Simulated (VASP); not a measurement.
Input:

```
CELL_PARAMETERS angstrom
      0.00000     3.24450     3.24450
      3.24450     0.00000     3.24450
      3.24450     3.24450     0.00000
ATOMIC_POSITIONS crystal
  Sn 0.00000 0.00000 0.00000
  Sn 0.25000 0.25000 0.25000
```

Level of theory: MS2 meta-GGA, VASP's PBE PAW potentials (set 64) (plane waves; VASP). Settings: 520 eV cut-off, 6×6×6 Γ-centred mesh, Gaussian smearing of 0.050 eV, potentials Sn_d.

Question: The ions, cell shape and volume are relaxed. What does this cell relax into?

Answer: 
```
CELL_PARAMETERS angstrom
      0.00000     3.26373     3.26373
      3.26373     0.00000     3.26373
      3.26373     3.26373     0.00000
ATOMIC_POSITIONS crystal
  Sn 0.00000 0.00000 0.00000
  Sn 0.25000 0.25000 0.25000
```
Space group Fd-3m (227), at a tolerance of 0.03 Å.

Question: How do energy and volume change from the first to the last step?

Answer: The energy (σ→0) changes by -1.9 meV/atom and the volume by +1.8 %, in 4 ionic steps.

```
step  E(σ→0) (eV)  max force (eV/Å)  pressure (GPa)  volume (Å³)
----  -----------  ----------------  --------------  -----------
1         -0.6012             0.000            0.81        68.31
2         -0.6048             0.000           -0.30        70.03
3         -0.6050             0.000           -0.10        69.68
4         -0.6049             0.000            0.00        69.53
```

The compound is Sn in the diamond structure, grey tin, stable below 13 °C. This run relaxes it. Symmetry was kept, so distortions that lower it aren't found.
